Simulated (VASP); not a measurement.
Computed with r2SCAN meta-GGA, VASP's PBE PAW potentials (set 64) (plane waves; VASP).

The input files of a VASP run:

File POSCAR:
```
PtS
1
    3.4942257162     0.0000000000     0.0000000000
    0.0000000000     3.4942257162     0.0000000000
    0.0000000000     0.0000000000     6.1160099357
Pt S
2 2
Direct
  0.5000000000   0.0000000000   0.5000000000
  0.0000000000   0.5000000000   0.0000000000
  0.0000000000   0.0000000000   0.7500000000
  0.0000000000   0.0000000000   0.2500000000
```

### INCAR
```
EDIFF = 1E-7   # SCF stop (eV)
METAGGA = R2SCAN
ISMEAR = -5
ISIF = 2   # forces and stress, cell fixed
NEDOS = 601   # DOS grid
ENCUT = 400   # plane-wave cut-off (eV)
ALGO = Normal   # blocked Davidson
LEFG = .TRUE.
LREAL = .FALSE.   # projection in real space or not
LWAVE = .FALSE.
LMAXMIX = 6   # l cut-off of mixed one-centre charges
LMIXTAU = .TRUE.
PREC = Accurate
LASPH = .TRUE.
LCHARG = .FALSE.
NELM = 100   # most electronic steps
LORBIT = 11
SYSTEM = PtS
```

### KPOINTS_OPT
```
k-points along high-symmetry lines
6
Line-mode
Reciprocal
  0.000000   0.000000   0.000000 ! GAMMA
  0.000000   0.500000   0.000000 ! X

  0.000000   0.500000   0.000000 ! X
  0.500000   0.500000   0.000000 ! M

  0.500000   0.500000   0.000000 ! M
  0.000000   0.000000   0.000000 ! GAMMA

  0.000000   0.000000   0.000000 ! GAMMA
  0.000000   0.000000   0.500000 ! Z

  0.000000   0.000000   0.500000 ! Z
  0.000000   0.500000   0.500000 ! R

  0.000000   0.500000   0.500000 ! R
  0.500000   0.500000   0.500000 ! A

  0.500000   0.500000   0.500000 ! A
  0.000000   0.000000   0.500000 ! Z

  0.000000   0.500000   0.000000 ! X
  0.000000   0.500000   0.500000 ! R

  0.500000   0.500000   0.000000 ! M
  0.500000   0.500000   0.500000 ! A
```

**KPOINTS**
```
Automatic mesh
0
Gamma
7 7 4
0 0 0
```

POTCAR, in this order: Pt S (PBE.64 set). Program: vasp_std.

The run wrote:

### OSZICAR
```
       N       E                     dE             d eps       ncg     rms          rms(c)
DAV:   1     0.542648008545E+02    0.54265E+02   -0.13647E+04  1200   0.121E+03
DAV:   2    -0.122722251385E+03   -0.17699E+03   -0.16712E+03  1480   0.261E+02
DAV:   3    -0.130973233359E+03   -0.82510E+01   -0.80910E+01  1432   0.574E+01
DAV:   4    -0.131128171377E+03   -0.15494E+00   -0.15458E+00  1384   0.858E+00
DAV:   5    -0.131132682513E+03   -0.45111E-02   -0.45096E-02  1472   0.132E+00    0.216E+01
DAV:   6    -0.123837821621E+03    0.72949E+01   -0.78983E+00  1216   0.246E+01    0.123E+01
DAV:   7    -0.120803147103E+03    0.30347E+01   -0.11511E+00  1388   0.934E+00    0.659E+00
DAV:   8    -0.121074115274E+03   -0.27097E+00   -0.56346E-01  1268   0.565E+00    0.148E+00
DAV:   9    -0.120928686638E+03    0.14543E+00   -0.33302E-01  1232   0.450E+00    0.586E-01
DAV:  10    -0.121149026046E+03   -0.22034E+00   -0.69372E-02  1232   0.192E+00    0.203E-01
DAV:  11    -0.121171624784E+03   -0.22599E-01   -0.14211E-02  1388   0.875E-01    0.202E-01
DAV:  12    -0.121167759134E+03    0.38657E-02   -0.36698E-03  1268   0.448E-01    0.148E-01
DAV:  13    -0.121167960165E+03   -0.20103E-03   -0.34899E-03  1212   0.521E-01    0.854E-02
DAV:  14    -0.121171386350E+03   -0.34262E-02   -0.17809E-03  1236   0.300E-01    0.101E-01
DAV:  15    -0.121170834873E+03    0.55148E-03   -0.10454E-04  1344   0.901E-02    0.945E-02
DAV:  16    -0.121171218740E+03   -0.38387E-03   -0.50513E-05  1252   0.651E-02    0.565E-02
DAV:  17    -0.121171796916E+03   -0.57818E-03   -0.37428E-04  1260   0.143E-01    0.194E-02
DAV:  18    -0.121171808238E+03   -0.11322E-04   -0.12716E-05  1476   0.256E-02    0.202E-02
DAV:  19    -0.121171808501E+03   -0.26303E-06   -0.26980E-07  1160   0.389E-03    0.195E-02
DAV:  20    -0.121171808473E+03    0.27349E-07   -0.29156E-08   764   0.128E-03
   1 F= -.12117181E+03 E0= -.12117181E+03  d E =0.000000E+00
       N       E                     dE             ncg
       N       E                     dE             ncg
```

### OUTCAR
```
------------------------ aborting loop because EDIFF is reached ----------------------------------------
  FORCE on cell =-STRESS in cart. coord.  units (eV):
  Direction    XX          YY          ZZ          XY          YZ          ZX
  --------------------------------------------------------------------------------------
  Total       -0.0158843     -0.0158843     -0.0787455      0.0000000      0.0000000      0.0000000
  in kB       -0.3408067     -0.3408067     -1.6895302      0.0000000      0.0000000      0.0000000
  external PRESSURE =      -0.7903812 kB  Pullay stress =       0.0000000 kB
  volume of cell :       74.67
      direct lattice vectors                 reciprocal lattice vectors
     3.494225716  0.000000000  0.000000000     0.286186435  0.000000000  0.000000000
     0.000000000  3.494225716  0.000000000     0.000000000  0.286186435  0.000000000
     0.000000000  0.000000000  6.116009936     0.000000000  0.000000000  0.163505294
 POSITION                                       TOTAL-FORCE (eV/Angst)
 -----------------------------------------------------------------------------------
      1.74711      0.00000      3.05800         0.000000      0.000000      0.000000
      0.00000      1.74711      0.00000         0.000000      0.000000      0.000000
      0.00000      0.00000      4.58701         0.000000      0.000000     -0.000000
      0.00000      0.00000      1.52900        -0.000000     -0.000000      0.000000
 -----------------------------------------------------------------------------------
    total drift:                                0.000000      0.000000     -0.000000
  FREE ENERGIE OF THE ION-ELECTRON SYSTEM (eV)
  ---------------------------------------------------
  free  energy   TOTEN  =      -121.1718084735 eV

  energy  without entropy=     -121.1718084735  energy(sigma->0) =     -121.17180847

 total charge

# of ion       s       p       d       tot
------------------------------------------
    1        0.704   0.587   8.135   9.426
    2        0.704   0.587   8.135   9.426
    3        1.305   2.363   0.000   3.669
    4        1.305   2.363   0.000   3.669
--------------------------------------------------
tot          4.018   5.901  16.271  26.190

 Electric field gradients after diagonalization (V/A^2)
 (convention: |V_zz| > |V_xx| > |V_yy|)
----------------------------------------------------------------------
 ion       V_xx      V_yy      V_zz     asymmetry (V_yy - V_xx)/ V_zz
----------------------------------------------------------------------
   1    -271.524  -101.257   372.780       0.457
   2    -271.524  -101.257   372.780       0.457
   3     -12.148   -12.148    24.296       0.000
   4     -12.148   -12.148    24.296       0.000
```
(Selected blocks of OUTCAR.)

The structure comes from a computed database's PtS entry (P4_2/mmc), a phase known from measurement. It was relaxed first.
